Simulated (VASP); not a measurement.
## How U changes linear Rh chain, spacing 3.025 A

What does DFT+U do to linear Rh chain, spacing 3.025 A?

Program: VASP 6.6.1. Level of theory: LDA, spin-polarised from a ferromagnetic start; plane waves and PAW (Rh_pv), in the first sound run; inputs show where later runs differ. Results are calculated unless marked as measured.

## (1) Set-up

The cell holds 2 atoms: 2 Rh. Its edges and angles: a = 12.000 Å, b = 12.000 Å, c = 6.050 Å, α = 90.0°, β = 90.0°, γ = 90.0°. It derives from Rh (linear Rh chain, spacing 3.025 A), repeated 1×1×2. model lattice. Vacuum lies along a and b. The structure's axis is c.

As a file:

```
Rh
1.0
    12.00000    0.00000    0.00000
     0.00000   12.00000    0.00000
     0.00000    0.00000    6.05000
Rh
2
Direct
  0.50000 0.50000 0.00000
  0.50000 0.50000 0.50000
```

## (2) Series over U, start order fm, U 0

U penalises partly filled orbitals; repeating the run over U shows how far moments and gap depend on it.

The input, INCAR:

```
SYSTEM = Rh
PREC = Normal
ENCUT = 350
EDIFF = 1E-06
NELM = 150
ISMEAR = 1
SIGMA = 0.1
LREAL = .FALSE.
ALGO = Normal
GGA = CA
NBANDS = 24
ISPIN = 2
MAGMOM = 0.6 0.6
LASPH = .TRUE.
LMAXMIX = 4
LORBIT = 11
LWAVE = .FALSE.
LCHARG = .FALSE.
NCORE = 2
AMIX = 0.2
BMIX = 1E-04
AMIX_MAG = 0.8
BMIX_MAG = 1E-04
NEDOS = 1200
```

The input, POSCAR:

```
Rh
1.0
   12.0000000000      0.0000000000      0.0000000000
    0.0000000000     12.0000000000      0.0000000000
    0.0000000000      0.0000000000      6.0500000000
Rh
2
Direct
    0.5000000000      0.5000000000      0.0000000000
    0.5000000000      0.5000000000      0.5000000000
```

The input, KPOINTS:

```
Automatic mesh
0
Gamma
1 1 7
0 0 0
```

The projector-augmented-wave data sets are Rh_pv (LDA family, release 64).

Started as:

```
$ mpirun -np 2 vasp_std
```

What it wrote:

```text
[banner, memory and clock lines left out]
running    2 mpi-ranks, on    1 nodes
 distrk:  each k-point on    2 cores,    1 groups
 distr:  one band on    2 cores,    1 groups

 POSCAR found type information on POSCAR Rh
 POSCAR found :  1 types and       2 ions
 LDA part: xc-table for (Slater(with rela. corr.)+CA(PZ))
 , standard interpolation
 POSCAR, INCAR and KPOINTS ok, starting setup
 FFT: planning ... GRIDC
 FFT: planning ... GRID_SOFT
 FFT: planning ... GRID
 WAVECAR not read
 entering main loop
       N       E                     dE             d eps       ncg     rms          rms(c)
DAV:   1     0.139694593414E+03    0.13969E+03   -0.11663E+04   512   0.583E+02
DAV:   2     0.177063870702E+02   -0.12199E+03   -0.11303E+03   632   0.148E+02
DAV:   3    -0.512265052417E+01   -0.22829E+02   -0.20614E+02   480   0.468E+01
DAV:   4    -0.576857559277E+01   -0.64593E+00   -0.63324E+00   384   0.893E+00
DAV:   5    -0.578229819560E+01   -0.13723E-01   -0.13705E-01   528   0.139E+00    0.520E+00
DAV:   6    -0.564653036934E+01    0.13577E+00   -0.10581E+00   384   0.411E+00    0.515E+00
DAV:   7    -0.577828264793E+01   -0.13175E+00   -0.38068E-02   400   0.118E+00    0.428E+00
DAV:   8    -0.588794605233E+01   -0.10966E+00   -0.41775E-01   384   0.359E+00    0.210E+00
DAV:   9    -0.588820747044E+01   -0.26142E-03   -0.19742E-02   384   0.805E-01    0.112E+00
DAV:  10    -0.589054841143E+01   -0.23409E-02   -0.52982E-03   400   0.253E-01    0.450E-01
DAV:  11    -0.588985430098E+01    0.69411E-03   -0.24309E-03   408   0.275E-01    0.282E-01
DAV:  12    -0.589024770764E+01   -0.39341E-03   -0.66318E-05   408   0.485E-02    0.138E-01
DAV:  13    -0.589022404067E+01    0.23667E-04   -0.97059E-05   416   0.463E-02    0.625E-02
DAV:  14    -0.589026828326E+01   -0.44243E-04   -0.15932E-05   400   0.254E-02    0.389E-02
DAV:  15    -0.589026990235E+01   -0.16191E-05   -0.33577E-06   376   0.116E-02    0.209E-02
DAV:  16    -0.589025905161E+01    0.10851E-04   -0.15316E-07   256   0.270E-03    0.195E-02
DAV:  17    -0.589026612596E+01   -0.70744E-05   -0.19903E-06   272   0.420E-03    0.164E-02
DAV:  18    -0.589026287977E+01    0.32462E-05   -0.29384E-06   328   0.112E-02    0.139E-02
DAV:  19    -0.589027090617E+01   -0.80264E-05   -0.17656E-06   288   0.936E-03    0.505E-03
DAV:  20    -0.589026481155E+01    0.60946E-05   -0.51412E-06   256   0.609E-03    0.218E-03
DAV:  21    -0.589027138802E+01   -0.65765E-05   -0.17498E-07   256   0.300E-03    0.105E-03
DAV:  22    -0.589027301780E+01   -0.16298E-05   -0.30189E-08   304   0.118E-03    0.519E-04
DAV:  23    -0.589027318012E+01   -0.16233E-06   -0.89827E-09   272   0.641E-04
   1 F= -.58902732E+01 E0= -.58873424E+01  d E =-.879237E-02  mag=     4.0003
```

Wall time 23 s (2 MPI ranks of Intel Xeon 6975P-C (Granite Rapids), shared host); peak memory 0.42 GiB; 44 s of CPU time.

The logs omit lines about the potential files and the build; timing stands in the text.

Parts of OUTCAR (step 2):

```text
ion  position               nearest neighbor table
   1  0.500  0.500  0.000-   2 3.02   2 3.02
   2  0.500  0.500  0.500-   1 3.02   1 3.02

  LATTYP: Found a simple tetragonal cell.
 ALAT       =    12.0000000000
 C/A-ratio  =     0.5041666667

 Subroutine GETGRP returns: Found 16 space group operations
 (whereof 16 operations were pure point group operations)

The static configuration has the point symmetry D_4h.

 Found      4 irreducible k-points:

   k-points           NKPTS =      4   k-points in BZ     NKDIM =      4   number of bands    NBANDS=     24

   dimension x,y,z NGX =    56 NGY =   56 NGZ =   28
   dimension x,y,z NGXF=   112 NGYF=  112 NGZF=   56

   ENCUT  =  350.0 eV  25.72 Ry    5.07 a.u.  18.31 18.31  9.23*2*pi/ulx,y,z

   NELECT =      30.0000    total number of electrons

 k-points in reciprocal lattice and weights: Automatic mesh
   0.00000000  0.00000000  0.00000000       0.143
   0.00000000  0.00000000  0.14285714       0.286
   0.00000000  0.00000000  0.28571429       0.286
   0.00000000  0.00000000  0.42857143       0.286

 average (electrostatic) potential at core
       1 -85.7227       2 -85.7227

 E-fermi :  -4.5253

 spin component 1
 k-point     1 :       0.0000    0.0000    0.0000
  band No.  band energies     occupation
    ...
     13      -5.4765      1.00000
     14      -5.2852      1.00000
     15      -5.2123      1.00000
     16      -5.1399      1.00000
     17      -5.1399      1.00000
     18      -1.5413      0.00000
     19      -1.5413      0.00000
     20      -1.3047      0.00000
     21      -0.2341      0.00000
     22       0.2844      0.00000
    ...

 k-point     2 :       0.0000    0.0000    0.1429
  band No.  band energies     occupation
    ...
     13      -5.4892      1.00000
     14      -5.2793      1.00000
     15      -5.2355      1.00000
     16      -5.2256      1.00000
     17      -5.2256      1.00000
     18      -2.2635      0.00000
     19      -1.4120      0.00000
     20      -1.4120      0.00000
     21       0.3663      0.00000
     22       0.8861      0.00000
    ...

 k-point     3 :       0.0000    0.0000    0.2857
  band No.  band energies     occupation
    ...
     13      -5.5246      1.00000
     14      -5.4887      1.00000
     15      -5.4446      1.00000
     16      -5.4446      1.00000
     17      -5.0791      1.00000
     18      -3.3965     -0.00000
     19      -1.0528      0.00000
     20      -1.0528      0.00000
     21       0.6123      0.00000
     22       0.9430      0.00000
    ...

 k-point     4 :       0.0000    0.0000    0.4286
  band No.  band energies     occupation
    ...
     13      -5.6318      1.00000
     14      -5.6309      1.00000
     15      -5.5762      1.00000
     16      -5.5752      1.00000
     17      -4.7822      1.00085
     18      -4.2529     -0.00040
     19      -0.5166      0.00000
     20      -0.5166      0.00000
     21       0.1582      0.00000
     22       0.1582      0.00000
    ...

 spin component 2
 k-point     1 :       0.0000    0.0000    0.0000
  band No.  band energies     occupation
    ...
      8      -5.4650      1.00000
      9      -5.4650      1.00000
     10      -4.7509      1.00322
     11      -4.7504      1.00328
     12      -4.5483      0.68864
     13      -4.4712      0.10807
     14      -4.4706      0.10496
     15      -4.1144     -0.00000
     16      -4.0891     -0.00000
     17      -4.0891     -0.00000
    ...

 k-point     2 :       0.0000    0.0000    0.1429
  band No.  band energies     occupation
    ...
      7      -6.4423      1.00000
      8      -5.4138      1.00000
      9      -5.4138      1.00000
     10      -4.7374      1.00530
     11      -4.7369      1.00540
     12      -4.5045      0.32811
     13      -4.4854      0.19008
     14      -4.4848      0.18630
     15      -4.1887     -0.00001
     16      -4.1887     -0.00001
    ...

  Total       -0.4029001     -0.4029001    -12.3135935      0.0000000      0.0000000      0.0000000
  in kB       -0.7409520     -0.7409520    -22.6452712      0.0000000      0.0000000      0.0000000
  external PRESSURE =      -8.0423917 kB  Pullay stress =       0.0000000 kB

  energy-cutoff  :      350.00
  volume of cell :      871.20
      direct lattice vectors                 reciprocal lattice vectors
    12.000000000  0.000000000  0.000000000     0.083333333  0.000000000  0.000000000
     0.000000000 12.000000000  0.000000000     0.000000000  0.083333333  0.000000000
     0.000000000  0.000000000  6.050000000     0.000000000  0.000000000  0.165289256

 POSITION                                       TOTAL-FORCE (eV/Angst)
 -----------------------------------------------------------------------------------
      6.00000      6.00000      0.00000        -0.000000     -0.000000      0.000000
      6.00000      6.00000      3.02500         0.000000      0.000000     -0.000000
 -----------------------------------------------------------------------------------
    total drift:                                0.000000      0.000000      0.000000

  FREE ENERGIE OF THE ION-ELECTRON SYSTEM (eV)
  ---------------------------------------------------
  free  energy   TOTEN  =        -5.8902731801 eV

  energy  without entropy=       -5.8814808105  energy(sigma->0) =       -5.88734239

 total charge
# of ion       s       p       d       tot
------------------------------------------
    1        0.238   5.999   7.192  13.428
    2        0.238   5.999   7.192  13.428
--------------------------------------------------
tot          0.476  11.998  14.383  26.857

 magnetization (x)
# of ion       s       p       d       tot
------------------------------------------
    1        0.105   0.003   1.567   1.675
    2        0.105   0.003   1.567   1.675
--------------------------------------------------
tot          0.210   0.006   3.135   3.350

[... 2 further parts left out ...]
```

This step gave:

| Property | Result |
| --- | --- |
| electronic cycles | 23 |
| electrons | 30 |
| free energy (TOTEN) | -5.890 eV |
| energy at zero smearing | -5.887 eV |
| Fermi energy | -4.525 eV |
| moment of the cell, from the last line of the log | 4.000 μB |
| labelled metallic, from the levels on this mesh | yes |

Spin moment in the PAW sphere by atom:

| atom | spin moment in the PAW sphere (μB) |
| --- | --- |
| Rh1 | 1.68 |
| Rh2 | 1.68 |

Energy at zero smearing: -5.88734 eV.

## (3) Series over U, start order AFM, U 0

This step: LDA, spin-polarised from an antiferromagnetic start; plane waves and PAW (Rh_pv) (VASP 6.6.1).

INCAR: that of step 2 with these lines changed.

```diff
@@ -12,3 +12,3 @@
 ISPIN = 2
-MAGMOM = 0.6 0.6
+MAGMOM = 0.6 -0.6
 LASPH = .TRUE.
```

POSCAR is that of step 2.

KPOINTS is that of step 2.

Started as:

```
$ mpirun -np 2 vasp_std
```

What it wrote:

```text
[... set-up lines as in an earlier step ...]
 entering main loop
       N       E                     dE             d eps       ncg     rms          rms(c)
DAV:   1     0.139701135869E+03    0.13970E+03   -0.11772E+04   512   0.594E+02
DAV:   2     0.169977378670E+02   -0.12270E+03   -0.11478E+03   640   0.148E+02
DAV:   3    -0.510116044871E+01   -0.22099E+02   -0.20301E+02   464   0.469E+01
DAV:   4    -0.573472136106E+01   -0.63356E+00   -0.60550E+00   384   0.881E+00
DAV:   5    -0.574848917063E+01   -0.13768E-01   -0.13754E-01   528   0.140E+00    0.460E+00
DAV:   6    -0.554024923808E+01    0.20824E+00   -0.55358E-01   392   0.335E+00    0.327E+00
DAV:   7    -0.549652252878E+01    0.43727E-01   -0.13527E-01   416   0.129E+00    0.216E+00
DAV:   8    -0.550762489775E+01   -0.11102E-01   -0.22096E-01   384   0.134E+00    0.334E+00
DAV:   9    -0.553722760694E+01   -0.29603E-01   -0.84896E-03   512   0.500E-01    0.520E+00
DAV:  10    -0.553613982714E+01    0.10878E-02   -0.54655E-02   400   0.868E-01    0.454E+00
DAV:  11    -0.549941532345E+01    0.36725E-01   -0.53803E-02   384   0.122E+00    0.196E+00
DAV:  12    -0.549339963468E+01    0.60157E-02   -0.42155E-03   528   0.222E-01    0.136E+00
DAV:  13    -0.549357161246E+01   -0.17198E-03   -0.43632E-05   416   0.407E-02    0.128E+00
DAV:  14    -0.549070868998E+01    0.28629E-02   -0.15577E-03   424   0.115E-01    0.100E+00
DAV:  15    -0.548999633798E+01    0.71235E-03   -0.50838E-03   408   0.429E-01    0.524E-01
DAV:  16    -0.549103896308E+01   -0.10426E-02   -0.11637E-03   384   0.182E-01    0.200E-01
DAV:  17    -0.549124709716E+01   -0.20813E-03   -0.24410E-04   424   0.836E-02    0.152E-01
DAV:  18    -0.549118156357E+01    0.65534E-04   -0.13436E-04   400   0.636E-02    0.811E-02
DAV:  19    -0.549117516457E+01    0.63990E-05   -0.18372E-05   384   0.245E-02    0.123E-01
DAV:  20    -0.549117875518E+01   -0.35906E-05   -0.25265E-05   384   0.264E-02    0.476E-02
DAV:  21    -0.549119498707E+01   -0.16232E-04   -0.36872E-06   416   0.123E-02    0.781E-03
DAV:  22    -0.549120209774E+01   -0.71107E-05   -0.22703E-07   272   0.405E-03    0.687E-03
DAV:  23    -0.549120056481E+01    0.15329E-05   -0.14638E-07   320   0.237E-03    0.566E-03
DAV:  24    -0.549119569963E+01    0.48652E-05   -0.33789E-07   256   0.356E-03    0.532E-03
DAV:  25    -0.549120585262E+01   -0.10153E-04   -0.60141E-07   256   0.552E-03    0.534E-03
DAV:  26    -0.549117673639E+01    0.29116E-04   -0.15511E-05   384   0.123E-02    0.609E-03
DAV:  27    -0.549116186998E+01    0.14866E-04   -0.17540E-05   384   0.140E-02    0.530E-03
DAV:  28    -0.549118582709E+01   -0.23957E-04   -0.10570E-05   384   0.138E-02    0.506E-03
DAV:  29    -0.549095130458E+01    0.23452E-03   -0.52992E-05   384   0.418E-02    0.154E-02
DAV:  30    -0.549082432889E+01    0.12698E-03   -0.67414E-05   384   0.438E-02    0.198E-02
DAV:  31    -0.549097675215E+01   -0.15242E-03   -0.25878E-05   384   0.269E-02    0.144E-02
DAV:  32    -0.549119429001E+01   -0.21754E-03   -0.39688E-06   384   0.169E-02    0.347E-03
DAV:  33    -0.549120617583E+01   -0.11886E-04   -0.10807E-06   288   0.625E-03    0.377E-03
DAV:  34    -0.549121325372E+01   -0.70779E-05   -0.11723E-07   256   0.310E-03    0.327E-03
DAV:  35    -0.549120741853E+01    0.58352E-05   -0.45142E-07   256   0.415E-03    0.139E-03
DAV:  36    -0.549117059660E+01    0.36822E-04   -0.56336E-06   384   0.142E-02    0.469E-03
DAV:  37    -0.549121037388E+01   -0.39777E-04   -0.11525E-06   288   0.847E-03    0.126E-03
DAV:  38    -0.549120666844E+01    0.37054E-05   -0.68111E-07   256   0.494E-03    0.176E-03
DAV:  39    -0.549121334386E+01   -0.66754E-05   -0.92057E-08   256   0.223E-03    0.475E-04
DAV:  40    -0.549119699107E+01    0.16353E-04   -0.14714E-06   304   0.692E-03    0.243E-03
DAV:  41    -0.549121351941E+01   -0.16528E-04   -0.20638E-07   256   0.340E-03    0.136E-04
DAV:  42    -0.549121322308E+01    0.29633E-06   -0.33407E-08   256   0.126E-03
   1 F= -.54912132E+01 E0= -.54768092E+01  d E =-.432122E-01  mag=    -0.0000
```

Run time: 41 s. Hardware: 2 MPI ranks; peak memory 0.44 GiB.

Parts of OUTCAR (step 3):

```text
The static configuration has the point symmetry D_4h.

 Found      4 irreducible k-points:

   NELECT =      30.0000    total number of electrons

 E-fermi :  -4.4662

 spin component 1
 k-point     1 :       0.0000    0.0000    0.0000
  band No.  band energies     occupation
    ...
     10      -5.2214      1.00000
     11      -5.1894      1.00000
     12      -4.9940      1.00000
     13      -4.4939      0.72472
     14      -4.4863      0.66611
     15      -4.3622     -0.02882
     16      -4.3622     -0.02882
     17      -4.3119     -0.02570
     18      -1.3207      0.00000
     19      -1.3207      0.00000
    ...

 k-point     2 :       0.0000    0.0000    0.1429
  band No.  band energies     occupation
    ...
     10      -5.2170      1.00000
     11      -5.1846      1.00000
     12      -4.9744      1.00000
     13      -4.4994      0.76465
     14      -4.4915      0.70658
     15      -4.4528      0.38806
     16      -4.4528      0.38806
     17      -4.3509     -0.03458
     18      -1.9508      0.00000
     19      -1.1864      0.00000
    ...

 k-point     3 :       0.0000    0.0000    0.2857
  band No.  band energies     occupation
    ...
     12      -4.9622      1.00000
     13      -4.6725      1.00648
     14      -4.6725      1.00648
     15      -4.5121      0.84698
     16      -4.5035      0.79239
     17      -4.4285      0.20473
     18      -3.0618     -0.00000
     19      -0.8199      0.00000
     20      -0.8199      0.00000
     21       0.6410      0.00000
    ...

 k-point     4 :       0.0000    0.0000    0.4286
  band No.  band energies     occupation
    ...
     12      -5.1267      1.00000
     13      -4.8973      1.00000
     14      -4.8973      1.00000
     15      -4.5225      0.90302
     16      -4.5132      0.85346
     17      -4.3899      0.01994
     18      -3.8314     -0.00000
     19      -0.2866      0.00000
     20      -0.2866      0.00000
     21       0.4110      0.00000
    ...

  Total       -0.4088197     -0.4088197    -12.1689319      0.0000000     -0.0000000     -0.0000000
  in kB       -0.7518384     -0.7518384    -22.3792318      0.0000000     -0.0000000     -0.0000000
  external PRESSURE =      -7.9609695 kB  Pullay stress =       0.0000000 kB

 POSITION                                       TOTAL-FORCE (eV/Angst)
 -----------------------------------------------------------------------------------
      6.00000      6.00000      0.00000         0.000000      0.000000      0.000000
      6.00000      6.00000      3.02500         0.000000      0.000000     -0.000000
 -----------------------------------------------------------------------------------
    total drift:                                0.000000      0.000000      0.000000

  FREE ENERGIE OF THE ION-ELECTRON SYSTEM (eV)
  ---------------------------------------------------
  free  energy   TOTEN  =        -5.4912132231 eV

  energy  without entropy=       -5.4480010658  energy(sigma->0) =       -5.47680917

 total charge
# of ion       s       p       d       tot
------------------------------------------
    1        0.205   5.999   7.253  13.457
    2        0.205   5.999   7.253  13.457
--------------------------------------------------
tot          0.410  11.998  14.505  26.914

 magnetization (x)
# of ion       s       p       d       tot
------------------------------------------
    1        0.063   0.005   0.968   1.036
    2       -0.063  -0.005  -0.968  -1.036
--------------------------------------------------
tot          0.000   0.000  -0.000  -0.000

[... 8 parts as in an earlier step ...]

[... 2 further parts left out ...]
```

Numbers from this step:

```yaml
electronic_cycles: 42
free_energy_toten: -5.491 eV
energy_at_zero_smearing: -5.477 eV
fermi_energy: -4.466 eV
dos_at_the_fermi_level: 40.65 states/eV/cell
```

Spin moment in the PAW sphere by atom:

| atom | spin moment in the PAW sphere (μB) |
| --- | --- |
| Rh1 | 1.04 |
| Rh2 | -1.04 |

The density of states has structure finer than the step of the table below, so its rows give means over 1 eV, whole bins alone (the curve runs from -12.0 to 7.90 eV). Peaks (eV: height): total up = total down -1.3: 5.91, -0.7: 15.2, -0.1: 17.3, 4.9: 6.62; Rh s up = Rh s down -0.5: 0.864, 0.0: 0.818, 0.6: 0.525, 1.4: 0.410; Rh p up = Rh p down 3.3: 0.364, 3.6: 0.347, 4.9: 0.334, 5.7: 0.390; Rh d up = Rh d down -1.3: 4.94, -0.7: 13.2, -0.1: 15.0.

Means over bins of 0.095 eV. The density of states by energy, zero at the Fermi level; means over each step; values in states/eV/cell:

| energy (eV) | total up = total down | Rh s up = Rh s down | Rh p up = Rh p down | Rh d up = Rh d down |
| --- | --- | --- | --- | --- |
| -4 | 0 | 0 | 0 | 0 |
| -3 | 0.00634 | 3.1e-4 | 1.0e-6 | 0.00190 |
| -2 | 0.826 | 0.0631 | 0.00524 | 0.536 |
| -1 | 5.00 | 0.0811 | 0.0135 | 4.08 |
| 0 | 5.27 | 0.212 | 0.0127 | 4.08 |
| 1 | 0.572 | 0.137 | 0.0290 | 0.0177 |
| 2 | 0.179 | 0.0264 | 0.0193 | 0.00436 |
| 3 | 1.20 | 0.0249 | 0.127 | 0.0148 |
| 4 | 1.25 | 4.0e-4 | 0.100 | 0.0480 |
| 5 | 1.77 | 0.0627 | 0.0512 | 0.0571 |
| 6 | 2.31 | 0.0633 | 0.0849 | 0.0657 |
| 7 | 7.6e-5 | 0 | 0 | 0 |

The density of states holds every band computed, so its fall toward the upper end of the range is no gap.

Energy at zero smearing: -5.47681 eV.

(Continued in part 2 of 3.)

[Lines on the potential files, build, host, timing and source positions are cut from VASP's logs without a mark.]

[Logs are printed without paths, hosts, clocks, repeated set-up lines and the standing remarks that a program may print on its own settings, such as how far it seeks lower states.]

[Hosts, paths, dates, database ids (printed as entryN), source tags and the programs' standing remarks are cut or masked in the printed files.]

[In band tables of VASP the shares of atoms and orbitals are scaled to a sum of 1 inside the atoms' spheres.]

[Runs that stopped without an error message from VASP are left out.]
